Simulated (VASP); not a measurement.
Input:

```xyz
3
Lattice="0.0000 3.1988 3.1988 3.1988 0.0000 3.1988 3.1988 3.1988 0.0000" Properties=species:S:1:pos:R:3 pbc="T T T"
Mg     1.5994     1.5994     1.5994
Mg     4.7981     4.7981     4.7981
Si     0.0000     0.0000     0.0000
```

Method: vdW-DF2, VASP's PBE PAW potentials (set 64) (plane waves; VASP). Numerical set-up: 520 eV cut-off, 6×6×6 Γ-centred mesh, Gaussian smearing of 0.050 eV, potentials Mg Si.

Task: Give the energy at these volumes per atom, relative to the lowest: 20.52, 21.18, 21.83, 22.48, 23.14 Å³.

Result: 13.4, 3.1, 0.0, 3.0, 11.2 meV/atom. A third-order Birch-Murnaghan fit gives B0 = 49.8 GPa and B0′ = 4.3.

The compound is Mg2Si in the antifluorite structure. It was relaxed first.
